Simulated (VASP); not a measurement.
Consider the following.

```yaml
crystal:
  lattice:
    - [1.50363, 0.86812, 5.66971]
    - [-1.50363, 0.86812, 5.66971]
    - [0.00000, -1.73624, 5.66971]
  atoms:
    - { symbol: Cu, position: [0.00000, 0.00000, 0.00000] }
    - { symbol: Cr, position: [0.50000, 0.50000, 0.50000], spin: 3.0 }
    - { symbol: O, position: [0.10660, 0.10660, 0.10660] }
    - { symbol: O, position: [0.89340, 0.89340, 0.89340] }
```

Method: PBE GGA, VASP's PBE PAW potentials (set 64) (plane waves; VASP 6.6.1). Run with 400 eV cut-off, 7×7×7 Γ-centred mesh, Gaussian smearing of 0.20 eV, potentials Cu Cr_pv O.

At this cut-off the stress carries a Pulay error, which pulls relaxed volumes low. The moments were started parallel, and other spin orders were not tried in this run.

Give the stress tensor in GPa (positive for a compressed cell).

```
-5.22   0.00   0.00
 0.00  -5.22   0.00
 0.00   0.00   1.99
```
The pressure is its mean diagonal, -2.81 GPa.

The structure was generated: CrCuO2 was put into an ordered model structure, which need not be its known phase. The cell was not relaxed at this level.
